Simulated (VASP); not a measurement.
# LaBi (Pm-3m) in VASP: further runs, part 2 of 2

VASP 6.6.1.

## 3. Single point, r2SCAN

Contents of POSCAR:

```
LaBi
1.0
    4.0486208702      0.0000000000      0.0000000000
    0.0000000000      4.0486208702      0.0000000000
    0.0000000000      0.0000000000      4.0486208702
La Bi
1 1
Direct
    0.0000000000      0.0000000000      0.0000000000
    0.5000000000      0.5000000000      0.5000000000
```

Contents of INCAR.step1:

```
SYSTEM = LaBi
PREC = Accurate ; ENCUT = 550
ISMEAR = -1 ; SIGMA = 0.02
LREAL = .False. ; LASPH = .True.
NELM = 200 ; NBANDS = 20
GGA = PE ; ALGO = Normal
EDIFF = 1E-5 ; LWAVE = .True.
LCHARG = .False. ; GGA_COMPAT = .False.
LMAXMIX = 6
```

Contents of INCAR.step2:

```
SYSTEM = LaBi
PREC = Accurate ; ENCUT = 550
EDIFF = 1E-6 ; ISMEAR = -1
SIGMA = 0.02 ; LREAL = .False.
LASPH = .True. ; NELM = 200
ALGO = Normal ; ISIF = 2
LWAVE = .False. ; LCHARG = .False.
METAGGA = R2SCAN ; LMIXTAU = .True.
NBANDS = 20 ; ISTART = 1
GGA_COMPAT = .False. ; LMAXMIX = 6
```

Contents of KPOINTS:

```
Automatic mesh
0
Gamma
  6 6 6
  0 0 0
```

Potentials or basis: VASP PAW PBE potentials, release 64 (La, Bi_d).

The run is started by

```bash
$ cat potpaw_PBE.64/La/POTCAR potpaw_PBE.64/Bi_d/POTCAR > POTCAR
$ cp INCAR.step1 INCAR
$ mpirun -np 1 vasp_std > vasp.out
$ cp INCAR.step2 INCAR
$ mpirun -np 1 vasp_std > vasp.out
```

OUTCAR:

```text
SYSTEM = LaBi
   PREC = Accurate
   ENCUT = 550
   EDIFF = 1E-6
   ISMEAR = -1
   LREAL = .False.
   LASPH = .True.
   NELM = 200
   ISIF = 2
   METAGGA = R2SCAN
   ISTART = 1

 ion  position               nearest neighbor table
   1  0.000  0.000  0.000-   2 3.51   2 3.51   2 3.51   2 3.51   2 3.51   2 3.51   2 3.51   2 3.51

   2  0.500  0.500  0.500-   1 3.51   1 3.51   1 3.51   1 3.51   1 3.51   1 3.51   1 3.51   1 3.51

  LATTYP: Found a simple cubic cell.
 ALAT       =     4.0486208702

  Lattice vectors:

 A1 = (   4.0486208702,   0.0000000000,   0.0000000000)
 A2 = (   0.0000000000,   4.0486208702,   0.0000000000)
 A3 = (   0.0000000000,   0.0000000000,   4.0486208702)

Analysis of symmetry for initial positions (statically):
=====================================================================
 Subroutine PRICEL returns:
 Original cell was already a primitive cell.

 Routine SETGRP: Setting up the symmetry group for a
 simple cubic supercell.

 Subroutine GETGRP returns: Found 48 space group operations
 (whereof 48 operations were pure point group operations)
 out of a pool of 48 trial point group operations.

The static configuration has the point symmetry O_h .

Analysis of symmetry for dynamics (positions and initial velocities):
=====================================================================
 Subroutine PRICEL returns:
 Original cell was already a primitive cell.

 Routine SETGRP: Setting up the symmetry group for a
 simple cubic supercell.

 Subroutine GETGRP returns: Found 48 space group operations
 (whereof 48 operations were pure point group operations)
 out of a pool of 48 trial point group operations.

The dynamic configuration has the point symmetry O_h .

 Subroutine INISYM returns: Found 48 space group operations
 (whereof 48 operations are pure point group operations),
 and found     1 'primitive' translations
[... 102 lines left out ...]
   NUPDOWN=      -1.0000    fix difference up-down
   EMIN   =  10.00;   EMAX   =-10.00  energy-range for DOS
   EFERMI =   0.00;   METHOD = LEGACY
   ISMEAR =    -1;   SIGMA  =   0.02  broadening in eV -4-tet -1-fermi 0-gaus
   EFERMI_NEDOS =   21; number of points for ismear=-14 and -15
   IALGO  =     38    algorithm
   IMIX   =      4    mixing-type and parameters
     AMIX     =   0.40;   BMIX     =  1.00
     AMIX_MAG =   1.60;   BMIX_MAG =  1.00
  volume/ion in A,a.u.               =      33.18       223.92
  Fermi-wavevector in a.u.,A,eV,Ry     =   1.197914  2.263729 19.524320  1.434997
  Thomas-Fermi vector in A             =   2.333816
   LORBIT       =      0    0 simple, 1 ext, 2 COOP (PROOUT), +10 PAW based schemes
   METAGGA = R2SCAN    functional components
   LHFCALC =     F    Hartree Fock is set to
   AEXX    =    0.0000 exact exchange contribution
   IVDW    =     0    specifies the selected vdW correction
   LEPSILON=     F    determine dielectric tensor
   LRPA    =     F    only Hartree local field effects (RPA)
 non-spin polarized calculation
  energy-cutoff  :      550.00
  volume of cell :       66.36
 maximum number of plane-waves:      1980
 NGX is ok and might be reduce to    32
   NGX = 15   NGY = 15   NGZ = 15

 number of electron      26.0000011 magnetization

 Free energy of the ion-electron system (eV)
  ---------------------------------------------------
  ext. energy  EPLUGINS =         0.00000000
  ---------------------------------------------------
  free energy    TOTEN  =       -90.26084707 eV

  energy without entropy =      -90.26000691  energy(sigma->0) =      -90.26042699

 E-fermi :   8.2206     XC(G=0): -10.6019

 val. band max:        8.1021334826   @ k =   0.5000   0.5000   0.0000
 cond. band min:       8.2704608217   @ k =   0.5000   0.0000   0.0000
 fundamental gap:      0.1683273391
 Fermi energy:         8.2206404852

 k-point     1 :       0.0000    0.0000    0.0000
  band No.  band energies     occupation
      1     -26.3141      2.00000
      2     -14.2999      2.00000
      3     -14.2999      2.00000
      4     -14.2892      2.00000
      5     -14.2892      2.00000
      6     -14.2892      2.00000
[... 449 lines left out ...]
     19      10.2486      0.00000
     20      10.2665      0.00000

------------------------ aborting loop because EDIFF is reached ----------------------------------------

  FORCE on cell =-STRESS in cart. coord.  units (eV):
  Direction    XX          YY          ZZ          XY          YZ          ZX
  --------------------------------------------------------------------------------------
  -------------------------------------------------------------------------------------
  Total       -0.0511725     -0.0511725     -0.0511725      0.0000000      0.0000000      0.0000000
  in kB       -1.2354516     -1.2354516     -1.2354516      0.0000000      0.0000000      0.0000000
  external PRESSURE =      -1.2354516 kB  Pullay stress =       0.0000000 kB

 VOLUME and BASIS-vectors are now :
 -----------------------------------------------------------------------------
  energy-cutoff  :      550.00
  volume of cell :       66.36
      direct lattice vectors                 reciprocal lattice vectors
     4.048620870  0.000000000  0.000000000     0.246997689  0.000000000  0.000000000
     0.000000000  4.048620870  0.000000000     0.000000000  0.246997689  0.000000000
     0.000000000  0.000000000  4.048620870     0.000000000  0.000000000  0.246997689

 POSITION                                       TOTAL-FORCE (eV/Angst)
 -----------------------------------------------------------------------------------
      0.00000      0.00000      0.00000         0.000000      0.000000      0.000000
      2.02431      2.02431      2.02431         0.000000      0.000000      0.000000
 -----------------------------------------------------------------------------------
    total drift:                                0.000000      0.000000     -0.000000

  FREE ENERGIE OF THE ION-ELECTRON SYSTEM (eV)
  ---------------------------------------------------
  free  energy   TOTEN  =       -90.2608470691 eV

  energy  without entropy=      -90.2600069079  energy(sigma->0) =      -90.26042699
```

OSZICAR.step1:

```text
N       E                     dE             d eps       ncg     rms          rms(c)
DAV:   1     0.269676352706E+03    0.26968E+03   -0.11752E+04   832   0.192E+03
DAV:   2     0.219928660441E+02   -0.24768E+03   -0.23675E+03   960   0.344E+02
DAV:   3    -0.767878889219E+01   -0.29672E+02   -0.28622E+02   936   0.155E+02
DAV:   4    -0.103773406188E+02   -0.26986E+01   -0.26354E+01  1480   0.375E+01
DAV:   5    -0.104616280485E+02   -0.84287E-01   -0.83687E-01  1160   0.523E+00    0.245E+00
DAV:   6    -0.104355287436E+02    0.26099E-01   -0.12455E-01  1508   0.307E+00    0.144E+00
DAV:   7    -0.104362519108E+02   -0.72317E-03   -0.86727E-02  1184   0.290E+00    0.461E-01
DAV:   8    -0.104395885997E+02   -0.33367E-02   -0.96913E-03  1500   0.639E-01    0.245E-01
DAV:   9    -0.104396510200E+02   -0.62420E-04   -0.17175E-03  1220   0.479E-01    0.660E-02
DAV:  10    -0.104396006503E+02    0.50370E-04   -0.25531E-04  1308   0.174E-01    0.350E-02
DAV:  11    -0.104396043974E+02   -0.37471E-05   -0.28337E-05  1180   0.569E-02
   1 F= -.10439604E+02 E0= -.10437360E+02  d E =-.448899E-02
```

Run time: 99 s. Hardware: 1 thread of Intel Xeon 8481C, shared host; peak memory 0.21 GiB.

What came out:

```yaml
Free_energy: -90.2608 eV
Pressure: -0.1 GPa
Band_gap_on_the_k_mesh: zero (bands 13 and 14 overlap by 0.29 eV)
```

Levels at points of the mesh, in eV from the Fermi level:
| k point | band 9 | band 10 | band 11 | band 12 | band 13 | band 14 | band 15 | band 16 | band 17 | band 18 |
| --- | --- | --- | --- | --- | --- | --- | --- | --- | --- | --- |
| (0.00, 0.00, 0.00) | -17.65 | -11.56 | -0.53 | -0.53 | 0.16 | 0.16 | 0.16 | 1.80 | 1.80 | 1.80 |
| (0.50, 0.00, 0.00) | -17.58 | -10.47 | -4.32 | -0.86 | -0.86 | 0.05 | 1.50 | 1.70 | 1.82 | 1.82 |
| (0.50, 0.50, 0.00) | -17.57 | -10.55 | -2.37 | -2.37 | -0.12 | 0.60 | 1.73 | 1.73 | 1.78 | 1.78 |
| (0.50, 0.50, 0.50) | -17.88 | -9.79 | -3.74 | -3.74 | -3.74 | 1.79 | 1.79 | 1.79 | 2.03 | 2.03 |

Caveat: the structure was generated, so it needn't be the stable form of LaBi; the PAW data sets were made with another functional, which shifts forces and pressure a little; spin-orbit coupling is left out, which moves the levels of the heavy elements.

The gap in the log of VASP goes by the Fermi energy; the results here count the filled bands.